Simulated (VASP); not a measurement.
# Na3AlO3 (Pmmm) in VASP: notebook, part 2 of 2

VASP 6.6.1. The steps go on from the part before.

### 3 Relaxation of cell and atoms, PBE

This run uses another cell than the first one, of 14.96 Å³/atom, 1.206 times its volume.

The input, INCAR:

```
PREC     = Normal         # precision mode
ENCUT    = 520            # plane-wave cutoff, eV
EDIFF    = 1E-4           # SCF threshold, eV
ISMEAR   = 0              # smearing method
SIGMA    = 0.15           # smearing width, eV
LREAL    = False          # projectors in reciprocal space
LASPH    = True           # aspherical terms in the spheres
NELM     = 60             # most SCF steps
ALGO     = Fast           # electronic algorithm
ISIF     = 3              # what is computed and relaxed
LWAVE    = False          # write WAVECAR
LCHARG   = False          # write CHGCAR
GGA      = PE             # functional
IBRION   = 2              # ionic algorithm
NSW      = 24             # ionic steps
EDIFFG   = -0.08          # ionic threshold
KPAR     = 4
```

The input, KPOINTS:

```
Automatic mesh
0
Gamma
  3 3 4
```

The input, POSCAR:

```
Na3AlO3
1.0
    5.4793809100      0.0000000000      0.0000000000
   -2.7396904600      4.7452830700      0.0000000000
    0.0000000000      0.0000000000      4.0273735600
Na Al O
3 1 3
Direct
    0.3333333300      0.6666666700      0.0000000000
    0.6666666700      0.3333333300      0.0000000000
    0.0000000000      0.0000000000      0.5000000000
    0.0000000000      0.0000000000      0.0000000000
    0.5000000000      0.0000000000      0.0000000000
    0.0000000000      0.5000000000      0.0000000000
    0.5000000000      0.5000000000      0.0000000000
```

Potentials or basis: VASP PAW PBE potentials, release 64 (Na_pv, Al, O).

Launch:

```
$ cat potpaw_PBE.64/Na_pv/POTCAR potpaw_PBE.64/Al/POTCAR potpaw_PBE.64/O/POTCAR > POTCAR
$ mpirun -np 4 vasp_std > vasp.out
```

OUTCAR:

```text
PREC = Normal
   ENCUT = 520
   EDIFF = 1E-4
   ISMEAR = 0
   LREAL = False
   LASPH = True
   NELM = 60
   ISIF = 3
   GGA = PE
   IBRION = 2
   NSW = 24
   EDIFFG = -0.08

 ion  position               nearest neighbor table
   1  0.333  0.667  0.000-   6 1.58   5 1.58   7 1.58
   2  0.667  0.333  0.000-   6 1.58   5 1.58   7 1.58
   3  0.000  0.000  0.500-   4 2.01   4 2.01
   4  0.000  0.000  0.000-   3 2.01   3 2.01
   5  0.500  0.000  0.000-   1 1.58   2 1.58
   6  0.000  0.500  0.000-   1 1.58   2 1.58
   7  0.500  0.500  0.000-   1 1.58   2 1.58

  LATTYP: Found a hexagonal cell.
 ALAT       =     5.4793809100
 C/A-ratio  =     0.7350052180

  Lattice vectors:

 A1 = (   5.4793809100,   0.0000000000,   0.0000000000)
 A2 = (  -2.7396904600,   4.7452830700,   0.0000000000)
 A3 = (   0.0000000000,   0.0000000000,   4.0273735600)

Analysis of symmetry for initial positions (statically):
=====================================================================
 Subroutine PRICEL returns:
 Original cell was already a primitive cell.

 Routine SETGRP: Setting up the symmetry group for a
 hexagonal supercell.

 Subroutine GETGRP returns: Found 24 space group operations
 (whereof 24 operations were pure point group operations)
 out of a pool of 24 trial point group operations.

[... 141 lines left out ...]
 RMM-DIIS sequential band-by-band and
 Gauss-broadening in eV      SIGMA  =   0.15
  energy-cutoff  :      520.00
  volume of cell :      104.72
 maximum number of plane-waves:      2847
   NGX = 21   NGY = 21   NGZ = 15

--------------------------------------- Ionic step        1  -------------------------------------------

 number of electron      41.9999942 magnetization

 Free energy of the ion-electron system (eV)
  ---------------------------------------------------
  ext. energy  EPLUGINS =         0.00000000
  ---------------------------------------------------
  free energy    TOTEN  =        -6.48242805 eV

  energy without entropy =       -6.42677071  energy(sigma->0) =       -6.45459938

 E-fermi :   1.8139     XC(G=0):  -8.5480

 val. band max:        1.4742457807   @ k =   0.3333   0.0000   0.5000
 cond. band min:       1.9020532889   @ k =   0.0000   0.0000   0.0000
 fundamental gap:      0.4278075083
 Fermi energy:         1.8139215123

 k-point     1 :       0.0000    0.0000    0.0000
  band No.  band energies     occupation
      1     -25.5073      2.00000
      2     -24.7859      2.00000
      3     -24.7859      2.00000
      4     -21.0317      2.00000
      5     -21.0317      2.00000
      6     -19.9473      2.00000
[... 527 lines left out ...]
--------------------------------------- Ionic step        8  -------------------------------------------

 number of electron      41.9999688 magnetization

 Free energy of the ion-electron system (eV)
  ---------------------------------------------------
  ext. energy  EPLUGINS =         0.00000000
  ---------------------------------------------------
  free energy    TOTEN  =       -17.69304642 eV

  energy without entropy =      -17.51999153  energy(sigma->0) =      -17.60651898

 E-fermi :  -1.8540     XC(G=0):  -6.2699

 val. band max:       -1.8581539608   @ k =   0.3333   0.3333   0.2500
 cond. band min:      -1.8517368841   @ k =   0.3333   0.3333   0.5000
 fundamental gap:      0.0064170767
 Fermi energy:        -1.8540094691

 k-point     1 :       0.0000    0.0000    0.0000
  band No.  band energies     occupation
      1     -27.1044      2.00000
      2     -26.9317      2.00000
      3     -26.9314      2.00000
      4     -21.9754      2.00000
      5     -21.9753      2.00000
      6     -21.7320      2.00000
[... 275 lines left out ...]
  FREE ENERGIE OF THE ION-ELECTRON SYSTEM (eV)
  ---------------------------------------------------
  free  energy   TOTEN  =       -17.6930464197 eV

  energy  without entropy=      -17.5199915314  energy(sigma->0) =      -17.60651898

 reached required accuracy - stopping structural energy minimisation
```

OSZICAR:

```text
N       E                     dE             d eps       ncg     rms          rms(c)
DAV:   1     0.486422475282E+03    0.48642E+03   -0.22207E+04   450   0.187E+03
DAV:   2     0.439446584499E+02   -0.44248E+03   -0.43450E+03   501   0.495E+02
DAV:   3    -0.180918779320E+02   -0.62037E+02   -0.60476E+02   553   0.185E+02
[... 92 lines left out ...]
RMM:   5    -0.176936116593E+02    0.48761E-02   -0.48671E-03   527   0.532E-01    0.225E-01
RMM:   6    -0.176930009934E+02    0.61067E-03   -0.48673E-03   496   0.383E-01    0.464E-02
RMM:   7    -0.176931818142E+02   -0.18082E-03   -0.15744E-03   499   0.195E-01    0.902E-02
RMM:   8    -0.176930358848E+02    0.14593E-03   -0.28610E-04   356   0.113E-01    0.309E-02
RMM:   9    -0.176930464197E+02   -0.10535E-04   -0.35995E-04   353   0.811E-02
   8 F= -.17693046E+02 E0= -.17606519E+02  d E =-.951818E-02
```

Run time: 33 s. Hardware: 4 MPI ranks of AMD EPYC 7R13 (Zen 3), shared host; peak memory 0.15 GiB.

What came out:

* Free energy: -17.6930 eV
* Relaxed volume: 27.54 Å³/atom
* Relaxed cell: a = 6.642 Å, b = 6.642 Å, c = 5.045 Å, α = 90.00°, β = 90.00°, γ = 120.00°
* Space group after relaxing (to 0.05 Å): P6/mmm (No. 191)
* Energy gained by relaxing: 1601.5 meV/atom
* Ionic steps: 8
* Pressure after relaxing: 0.2 GPa
* Band gap on the k mesh: none (metal or under the smearing width)

The path:
```csv
step,energy change (eV),largest force (eV/Å),pressure (GPa),volume (Å³)
1,0.0000,0.0000,62.04,104.72
2,-9.4639,0.0000,-6.75,217.95
3,-10.4069,0.0000,3.45,175.29
4,-10.4479,0.0000,1.95,180.74
5,-11.1240,0.0000,0.08,192.00
6,-11.1829,0.0000,-1.25,199.85
7,-11.2011,0.0000,-0.89,197.24
8,-11.2106,0.0000,0.19,192.76
```

Final structure:
```
Na Al O
1.0
     6.64191    0.00000    0.00000
    -3.32095    5.75206    0.00000
     0.00000    0.00000    5.04542
Na Al O
3 1 3
Direct
  0.33333 0.66667 0.00000
  0.66667 0.33333 0.00000
  0.00000 0.00000 0.50000
  0.00000 0.00000 0.00000
  0.50000 0.00000 0.00000
  0.00000 0.50000 0.00000
  0.50000 0.50000 0.00000
```

Caveat: the k mesh is coarse (spacing up to 0.44 Å⁻¹), so the values aren't converged; the volume moved by over 15 % at a fixed basis, so the end points are rough; the relaxation stopped at a loose force limit of 0.08 eV/Å, so its end isn't a converged minimum.
